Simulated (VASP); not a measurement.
Given:

```
KNbO3
1.0
    4.02161     0.00000     0.00000
    0.00000     4.02161     0.00000
    0.00000     0.00000     4.02161
K Nb O
1 1 3
Direct
  0.00000   0.00000   0.00000
  0.50000   0.50000   0.50000
  0.50000   0.00000   0.50000
  0.00000   0.50000   0.50000
  0.50000   0.50000   0.00000
```

These are PBEsol GGA, VASP's PBE PAW potentials (set 64) (plane waves; VASP) values and carry that method's errors. Settings: 400 eV cut-off, 6×6×6 Γ-centred mesh, Fermi-Dirac smearing of 0.020 eV, potentials K_sv Nb_sv O.

At this cut-off the stress carries a Pulay error, which pulls relaxed volumes low.

Give the stress tensor in GPa (positive for a compressed cell).

```
-9.63   0.00   0.00
 0.00  -9.63   0.00
 0.00   0.00  -9.63
```
The pressure is its mean diagonal, -9.63 GPa.

The structure is a typed KNbO3 crystal (Pm-3m). The cell was not relaxed at this level.
